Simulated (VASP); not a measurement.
All values below come from PBE GGA, VASP's PBE PAW potentials (set 64) (plane waves; VASP).

The input files of a VASP run:

**INCAR**
```
SYSTEM=TiCo
PREC=Accurate; ENCUT=300; LREAL=F
LASPH=T
EDIFF=1E-6; NELM=100; ALGO=Normal
LMAXMIX=4
ISMEAR=-1; SIGMA=0.136
GGA=PE
ISIF=2
LWAVE=F; LCHARG=F
```

### KPOINTS
```
Automatic mesh
0
Gamma
9 9 9
0 0 0
```

POSCAR:
```
TiCo
1
    2.9630900000     0.0000000000     0.0000000000
    0.0000000000     2.9630900000     0.0000000000
    0.0000000000     0.0000000000     2.9630900000
Ti Co
1 1
Direct
 -0.0094660000  -0.0092010000  -0.0046970000
  0.5094660000   0.5092010000   0.5046970000
```

POTCAR, in this order: Ti_sv Co (PBE.64 set). Program: vasp_std.

Output

File OSZICAR:
```
       N       E                     dE             d eps       ncg     rms          rms(c)
DAV:   1     0.116334614194E+03    0.11633E+03   -0.75123E+03 10260   0.132E+03
DAV:   2    -0.113584405254E+02   -0.12769E+03   -0.12547E+03 10406   0.350E+02
DAV:   3    -0.177471459607E+02   -0.63887E+01   -0.63283E+01 14748   0.868E+01
DAV:   4    -0.179444233586E+02   -0.19728E+00   -0.19664E+00 12608   0.131E+01
DAV:   5    -0.179502941228E+02   -0.58708E-02   -0.58704E-02 14670   0.198E+00    0.132E+01
DAV:   6    -0.162321561530E+02    0.17181E+01   -0.13553E+01 12002   0.540E+01    0.721E+00
DAV:   7    -0.182207238514E+02   -0.19886E+01   -0.27133E+01 16836   0.488E+01    0.214E+01
DAV:   8    -0.156811370944E+02    0.25396E+01   -0.15196E+01 15658   0.367E+01    0.168E+00
DAV:   9    -0.157051713323E+02   -0.24034E-01   -0.24676E-01 14116   0.458E+00    0.180E+00
DAV:  10    -0.156894247243E+02    0.15747E-01   -0.80144E-02 15362   0.347E+00    0.364E-01
DAV:  11    -0.156880407250E+02    0.13840E-02   -0.66912E-03 12576   0.956E-01    0.191E-01
DAV:  12    -0.156877538616E+02    0.28686E-03   -0.11857E-03 15818   0.256E-01    0.355E-02
DAV:  13    -0.156877436776E+02    0.10184E-04   -0.42124E-05 10872   0.666E-02    0.229E-02
DAV:  14    -0.156877389879E+02    0.46897E-05   -0.25542E-05 14876   0.481E-02    0.361E-03
DAV:  15    -0.156877388768E+02    0.11111E-06   -0.66854E-07  5868   0.102E-02
   1 F= -.15687739E+02 E0= -.15607514E+02  d E =-.160449E+00
```

File OUTCAR:
```
------------------------ aborting loop because EDIFF is reached ----------------------------------------
  FORCE on cell =-STRESS in cart. coord.  units (eV):
  Direction    XX          YY          ZZ          XY          YZ          ZX
  --------------------------------------------------------------------------------------
  Total        0.3016428      0.3029544      0.3197475      0.0122636      0.0062631      0.0064292
  in kB       18.5767164     18.6574947     19.6917009      0.7552535      0.3857140      0.3959463
  external PRESSURE =      18.9753040 kB  Pullay stress =       0.0000000 kB
  volume of cell :       26.02
      direct lattice vectors                 reciprocal lattice vectors
     2.963090000  0.000000000  0.000000000     0.337485530  0.000000000  0.000000000
     0.000000000  2.963090000  0.000000000     0.000000000  0.337485530  0.000000000
     0.000000000  0.000000000  2.963090000     0.000000000  0.000000000  0.337485530
 POSITION                                       TOTAL-FORCE (eV/Angst)
 -----------------------------------------------------------------------------------
      2.93504      2.93583      2.94917         0.259240      0.252002      0.128783
      1.50959      1.50881      1.49546        -0.259240     -0.252002     -0.128783
 -----------------------------------------------------------------------------------
    total drift:                                0.000025      0.000037      0.000050
  FREE ENERGIE OF THE ION-ELECTRON SYSTEM (eV)
  ---------------------------------------------------
  free  energy   TOTEN  =       -15.6877388768 eV

  energy  without entropy=      -15.5272899803  energy(sigma->0) =      -15.60751443
```
(Selected blocks of OUTCAR.)

At this cut-off the stress carries a Pulay error, which pulls relaxed volumes low.

The structure is a typed TiCo crystal (Pm-3m). The cell was not relaxed at this level, atoms are displaced from their ideal sites. The run is not spin-polarised, so no magnetic state was tried. The electron count is odd and the run is not spin-polarised, which forces a metal.
